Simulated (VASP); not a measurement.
Wanted: the native input for a VASP 6.6.1 run.

```
Task                   : single point
Functional             : PBE
Dispersion             : D3(BJ)
Potentials or basis    : VASP PAW PBE potentials, release 64 (Ta_pv, N, F)
Cutoff                 : 520 eV
k mesh                 : 12 × 12 × 1
Occupations            : gaussian, width 0.1 eV
Spin                   : no spin polarisation
Dipole correction      : yes
Further INCAR settings : ALGO = Normal; EDIFF = 1e-07; NBANDS = 28
```

The structure of Ta2NF2 lies in POSCAR:

```
Ta2NF2
1.0
    3.2868415057      0.0000000000      0.0000000000
   -1.6434207528      2.8464882421      0.0000000000
    0.0000000000      0.0000000000     34.0000000000
Ta N F
2 1 2
Direct
    0.3333333333      0.6666666667      0.5291361603
    0.6666666667      0.3333333333      0.4708638397
    0.0000000000      0.0000000000      0.5000000000
    0.6666666667      0.3333333333      0.5683039995
    0.3333333333      0.6666666667      0.4316960005
```

The cell was built by a generator and needn't be a form met in nature.

The input as run:

INCAR

```
SYSTEM = Ta2NF2
PREC = Accurate
ENCUT = 520
EDIFF = 1E-7
ISMEAR = 0
SIGMA = 0.1
LREAL = .False.
LASPH = .True.
NELM = 80
ALGO = Normal
ISIF = 2
LWAVE = .False.
LCHARG = .False.
LDIPOL = .True.
IDIPOL = 3
DIPOL = 0.5 0.5 0.500
GGA = PE
IVDW = 12
NBANDS = 28
```

KPOINTS

```
Automatic mesh
0
Gamma
  12 12 1
  0 0 0
```

Potentials or basis: VASP PAW PBE potentials, release 64 (Ta_pv, N, F).

Run with:

```bash
$ cat potpaw_PBE.64/Ta_pv/POTCAR potpaw_PBE.64/N/POTCAR potpaw_PBE.64/F/POTCAR > POTCAR
$ mpirun -np 1 vasp_std > vasp.out
```

It gave:

- Largest force: 0.114 eV/Å
- Band gap on the k mesh: none (metal or under the smearing width)
- Dispersion energy per atom: -0.203 eV

Caveat: an odd number of electrons without spin polarisation forces a metal; a magnetic or distorted state may lie lower.

Run time: 4.8 min on 1 thread of AMD EPYC 7R13 Processor (Zen 3) (shared host), peak memory 0.45 GiB.
